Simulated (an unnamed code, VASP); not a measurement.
# WSe2: VASP beside the unnamed code, part 2 of 2

Aim: how closely do two programs agree when they are given the same cell, functional and k mesh? The cell is generated by rule, not measured, and may not be a known phase. Of the first pair: The structure shown is the start of the unnamed-code relaxation below; VASP solves that cell, so the two are compared at the walk's first step.

VASP 6.6.1 and the unnamed code.

So far. Step 3 (VASP: single point, PBE with D3(BJ), start cell, pair 1): The run ends at a pressure of -1.81 GPa, with forces up to 0.076 eV/Å.

## (4) Differences

Known differences besides the potentials themselves: fixed occupations in the unnamed code, narrow Gaussian smearing in VASP; the data sets hold 138 valence electrons in the unnamed code (on its default PAW (the set named soft_2) files) and 54 in VASP; the cutoff is 420 eV in the unnamed code and 520 eV in VASP. Total energies have different zeros and are not compared.

Forces (eV/Å; atoms numbered as in POSCAR):

```
atom       unnamed x, y, z          VASP x, y, z
 Se1   0.000, 0.000, 0.031   0.000, 0.000, 0.076
 Se2  0.000, 0.000, -0.010  0.000, 0.000, -0.055
 Se3   0.000, 0.000, 0.031   0.000, 0.000, 0.076
 Se4  0.000, 0.000, -0.010  0.000, 0.000, -0.055
 Se5   0.000, 0.000, 0.031   0.000, 0.000, 0.076
 Se6  0.000, 0.000, -0.010  0.000, 0.000, -0.055
  W7  0.000, 0.000, -0.020  0.000, 0.000, -0.021
  W8  0.000, 0.000, -0.020  0.000, 0.000, -0.021
  W9  0.000, 0.000, -0.020  0.000, 0.000, -0.021
```

The forces differ by 21 meV/Å r.m.s., which is 66.4 % of the r.m.s. force of 0.032 eV/Å (both taken over all components).

## (5) the unnamed code: relaxation, PBE with D3(BJ)

This run makes the geometry at which the two programs are then compared. The cell compared in this pair holds 180.02 Å³, against 183.90 Å³ for the pair before.

The structure compared here is the end of the unnamed-code relaxation.

This is the run of step 2 again, met here at its other cell.

## (6) VASP: single point, PBE with D3(BJ), cell relaxed in part, pair 2

The same cell, functional and mesh now go to VASP, with its own data sets.

INCAR

```
SYSTEM = WSe2
PREC = Accurate
ENCUT = 600
EDIFF = 1E-06
NELM = 120
ISMEAR = 0
SIGMA = 0.01
LREAL = .FALSE.
ALGO = Normal
GGA = PE
IVDW = 12
NBANDS = 36
LASPH = .TRUE.
LORBIT = 11
LWAVE = .FALSE.
LCHARG = .FALSE.
ISIF = 2
GGA_COMPAT = .FALSE.
EFERMI = MIDGAP
KPAR = 2
```

POSCAR

```
WSe2
1.0
    3.3000000000      0.0000000000      0.0000000000
   -1.6500000000      2.8578838325      0.0000000000
    0.0000000000      0.0000000000     19.0877483729
Se W
6 3
Direct
    0.3333333333      0.6666666667      0.9983966215
    0.3333333333      0.6666666667      0.1739450870
    0.0000000000      0.0000000000      0.3317299548
    0.0000000000      0.0000000000      0.5072784203
    0.6666666667      0.3333333333      0.6650632881
    0.6666666667      0.3333333333      0.8406117537
    0.0000000000      0.0000000000      0.0861198300
    0.6666666667      0.3333333333      0.4194531633
    0.3333333333      0.6666666667      0.7527864967
```

KPOINTS

```
Automatic mesh
0
Gamma
8 8 2
0 0 0
```

Potentials, in the order of the species: Se and W (PBE family, release 64).

Run with:

```
> mpirun -np 2 vasp_std
```

Numbers of over 12 decimals in the logs are rounded to 6 here.

What it wrote:

```text
[... set-up lines as in an earlier step ...]
 entering main loop
       N       E                     dE             d eps       ncg     rms          rms(c)
DAV:   1     0.305350373951E+03    0.30535E+03   -0.25376E+04  1440   0.147E+03
DAV:   2    -0.386098749706E+02   -0.34396E+03   -0.33079E+03  1896   0.290E+02
DAV:   3    -0.669994415483E+02   -0.28390E+02   -0.27953E+02  1780   0.766E+01
DAV:   4    -0.678356354175E+02   -0.83619E+00   -0.83011E+00  2016   0.136E+01
[...]
DAV:  13    -0.648017710925E+02   -0.80593E-05   -0.51133E-05  2024   0.337E-02    0.105E-02
DAV:  14    -0.648017727716E+02   -0.16792E-05   -0.44704E-06  1704   0.965E-03    0.839E-03
DAV:  15    -0.648017733747E+02   -0.60303E-06   -0.34821E-07  1008   0.285E-03
   1 F= -.69048751E+02 E0= -.69048751E+02  d E =0.000000E+00
```

Hardware: 2 MPI ranks of Intel Xeon Platinum 8488C (Sapphire Rapids), shared host.

From OUTCAR (step 6):

```text
 Edisp (eV)   -4.24698

  Total      -1.72521    -1.72521    -0.47654     0.00000     0.00000     0.00000
  in kB     -15.35465   -15.35465    -4.24132     0.00000     0.00000     0.00000
  external pressure =      -11.65 kB  Pullay stress =        0.00 kB

 POSITION                                       TOTAL-FORCE (eV/Angst)
 -----------------------------------------------------------------------------------
     -0.00000      1.90526     19.05714        -0.000000     -0.000000      0.043608
     -0.00000      1.90526      3.32022         0.000000      0.000000     -0.042217
      0.00000      0.00000      6.33198         0.000000      0.000000      0.043608
      0.00000      0.00000      9.68280        -0.000000      0.000000     -0.042217
      1.65000      0.95263     12.69456        -0.000000      0.000000      0.043608
      1.65000      0.95263     16.04539        -0.000000     -0.000000     -0.042217
      0.00000      0.00000      1.64383         0.000000     -0.000000     -0.001390
      1.65000      0.95263      8.00642         0.000000     -0.000000     -0.001390
     -0.00000      1.90526     14.36900         0.000000     -0.000000     -0.001390
 -----------------------------------------------------------------------------------
    total drift:                                0.000000     -0.000000     -0.000770

  FREE ENERGIE OF THE ION-ELECTRON SYSTEM (eV)
  ---------------------------------------------------
  free  energy   TOTEN  =       -69.0487508191 eV

  energy  without entropy=      -69.0487508191  energy(sigma->0) =      -69.04875082

[... 1 part as in an earlier step ...]

[... 2 further parts left out ...]
[key lines of the parts left out:]
E-fermi :   6.0434
```

The run ends at a pressure of -1.17 GPa, with forces up to 0.044 eV/Å.

## (7) Differences

What differs besides the data sets and the points named for the pairs above, as far as they apply: the data sets hold 138 valence electrons in the unnamed code (on its default PAW (the set named soft_2) files) and 54 in VASP; the cutoff is 420 eV in the unnamed code and 600 eV in VASP; the unnamed code's pressure holds a Pulay correction, VASP's none. Total energies have different zeros and are not compared.

Both answers:

```csv
quantity,unnamed code,VASP,difference
pressure (GPa),-0.75,-1.17,+0.41
gap on the k mesh (eV),1.016,1.017,-0.001
```

Forces (eV/Å; atoms numbered as in POSCAR):

| atom | unnamed code x, y, z | VASP x, y, z |
| --- | --- | --- |
| Se1 | 0.000, 0.000, 0.000 | 0.000, 0.000, 0.044 |
| Se2 | 0.000, 0.000, 0.001 | 0.000, 0.000, -0.042 |
| Se3 | 0.000, 0.000, 0.000 | 0.000, 0.000, 0.044 |
| Se4 | 0.000, 0.000, 0.001 | 0.000, 0.000, -0.042 |
| Se5 | 0.000, 0.000, 0.000 | 0.000, 0.000, 0.044 |
| Se6 | 0.000, 0.000, 0.001 | 0.000, 0.000, -0.042 |
| W7 | 0.000, 0.000, 0.000 | 0.000, 0.000, -0.001 |
| W8 | 0.000, 0.000, 0.000 | 0.000, 0.000, -0.001 |
| W9 | 0.000, 0.000, 0.000 | 0.000, 0.000, -0.001 |

The forces differ by 20 meV/Å r.m.s., where the r.m.s. force is 0.000 eV/Å in the unnamed code and 0.020 eV/Å in VASP: the atoms lie near their places of rest in the unnamed code, so a percentage would say little (all taken over all components). A gap on the mesh is an upper bound, since the band edges may lie between its points; neither run holds spin-orbit coupling, which can move the band edges of a compound of W.

## (8) Outcome

| Quantity | Value |
| --- | --- |
| r.m.s. force difference (single point, PBE with D3(BJ), start cell, pair 1) | 21 meV/Å |
| r.m.s. force difference (single point, PBE with D3(BJ), cell relaxed in part, pair 2) | 20 meV/Å |

What this shows: The r.m.s. force difference is 21 meV/Å (single point, PBE with D3(BJ), start cell, pair 1), beyond the 12 meV/Å picked in this series as the mark of a large difference. The data sets hold unlike numbers of valence electrons (138 in the unnamed code and 54 in VASP), so part of the differences may come from the potentials. What causes the difference of the single point, PBE with D3(BJ), start cell, pair 1 pair stays open here. What causes the difference of the single point, PBE with D3(BJ), cell relaxed in part, pair 2 pair stays open here. How closely two codes agree says nothing of how well the functional describes the real material.

[Lines on the potential files, build, host, timing and source positions are cut from VASP's logs without a mark.]

[Logs are printed without paths, hosts, clocks, repeated set-up lines and the standing remarks that a program may print on its own settings, such as how far it seeks lower states.]

[Hosts, paths, dates, database ids (printed as entryN), source tags and the programs' standing remarks are cut or masked in the printed files.]

[VASP runs that did not converge can be left out without a line of their own.]
